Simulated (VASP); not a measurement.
OSZICAR of a VASP run on EuSe (space group I4mm):

OSZICAR:
```
       N       E                     dE             d eps       ncg     rms          rms(c)
DAV:   1     0.663319446149E+02    0.66332E+02   -0.56465E+03  1362   0.104E+03
DAV:   2    -0.460702972647E+01   -0.70939E+02   -0.67125E+02  1935   0.276E+02
DAV:   3    -0.104969861326E+02   -0.58900E+01   -0.57168E+01  2048   0.619E+01
DAV:   4    -0.106059343720E+02   -0.10895E+00   -0.10874E+00  2065   0.664E+00
DAV:   5    -0.106077327083E+02   -0.17983E-02   -0.17971E-02  2002   0.739E-01    0.145E+01
DAV:   6    -0.104718341562E+02    0.13590E+00   -0.34777E-01  2089   0.350E+00    0.932E+00
DAV:   7    -0.104790432686E+02   -0.72091E-02   -0.16174E-01  2166   0.261E+00    0.122E+00
DAV:   8    -0.104744405237E+02    0.46027E-02   -0.27655E-02  2094   0.112E+00    0.758E-02
DAV:   9    -0.104745635599E+02   -0.12304E-03   -0.61527E-04  1660   0.215E-01    0.665E-02
DAV:  10    -0.104746161925E+02   -0.52633E-04   -0.73145E-05  2096   0.769E-02    0.392E-02
DAV:  11    -0.104746163283E+02   -0.13582E-06   -0.14026E-05  2105   0.246E-02    0.106E-02
DAV:  12    -0.104746162671E+02    0.61259E-07   -0.71812E-07  2111   0.755E-03
   1 F= -.10474616E+02 E0= -.10474616E+02  d E =-.162160E-11
```

Question: Which electronic solver shows in the log?

Answer: It is blocked Davidson (ALGO = Normal, or the opening steps of other solvers). The INCAR had ALGO = Normal.

Question: Can the final energy be trusted as converged?

Answer: The run converged. It stopped with EDIFF = 1E-7, NELM = 100 (PBEsol GGA, plane waves, VASP's PBE PAW potentials (set 64)). The 4f electrons are frozen in the core of the lanthanide potential, so 4f levels, which can set the real gap, and their magnetism are missing.

The structure comes from a computed database's EuSe entry (Fm-3m); how it stands against other phases isn't given here. This cell was strained or had an atom moved on purpose.
